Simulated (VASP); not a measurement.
A convergence study with VASP on Tb (space group no. 194 when undisturbed): a few settings are varied, all else stays as given below, so the limit is that of these other settings. One atom is moved off its site, so that forces are finite.

```yaml
crystal:
  lattice:
    - [1.79460, -3.10834, 0.00000]
    - [1.79460, 3.10834, 0.00000]
    - [0.00000, 0.00000, 5.67293]
  atoms:
    - { symbol: Tb, position: [0.33333, 0.66667, 0.25881], spin: 6.0 }
    - { symbol: Tb, position: [0.66667, 0.33333, 0.75000], spin: 6.0 }
```

Method: PBEsol GGA, VASP's PBE PAW potentials (set 64) (plane waves; VASP 6.6.1). The last row used: 300 eV cut-off, 10×10×6 Γ-centred mesh, tetrahedra with Blöchl corrections, potentials Tb. The 4f electrons are in the valence, with no Hubbard U and no spin–orbit coupling. Plain GGAs describe such open 4f shells poorly, so the rows show the effect of the mesh, not reliable properties of Tb. The order is ferromagnetic, and the moment is that of the cell of two atoms.

```json
[
 {"setting": "5×5×3 mesh", "E (eV/atom)": "?", "pressure (GPa)": "?", "largest force (eV/Å)": "?", "moment (μB)": "?", "irreducible k-points": "12"},
 {"setting": "6×6×3 mesh", "E (eV/atom)": "?", "pressure (GPa)": "?", "largest force (eV/Å)": "?", "moment (μB)": "?", "irreducible k-points": "17"},
 {"setting": "7×7×4 mesh", "E (eV/atom)": "-9.7599", "pressure (GPa)": "-2.51", "largest force (eV/Å)": "0.119", "moment (μB)": "11.696", "irreducible k-points": "28"},
 {"setting": "8×8×5 mesh", "E (eV/atom)": "-9.7574", "pressure (GPa)": "-2.55", "largest force (eV/Å)": "0.137", "moment (μB)": "11.912", "irreducible k-points": "40"},
 {"setting": "10×10×6 mesh", "E (eV/atom)": "-9.7590", "pressure (GPa)": "-2.50", "largest force (eV/Å)": "0.145", "moment (μB)": "11.757", "irreducible k-points": "72"}
]
```

### Question
Estimate the blanks. The values scatter with the mesh instead of converging smoothly, so only their rough size can be foreseen, not the last digits.

### Answer

- 6×6×3 mesh, E (eV/atom): -9.7691
- 6×6×3 mesh, pressure (GPa): -2.97
- 6×6×3 mesh, largest force (eV/Å): 0.152
- 6×6×3 mesh, moment (μB): 11.725
- 5×5×3 mesh, E (eV/atom): -9.7511
- 5×5×3 mesh, pressure (GPa): -2.47
- 5×5×3 mesh, largest force (eV/Å): 0.154
- 5×5×3 mesh, moment (μB): 11.844

Left out are rungs that failed or repeat a setting and relaxations that didn't move; long series are thinned to 24 rows.

The structure is a typed Tb crystal (space group no. 194). The cell was not relaxed at this level, and one atom is displaced from its ideal site. The spin order is the one that the start imposed; others were not tried in this run.
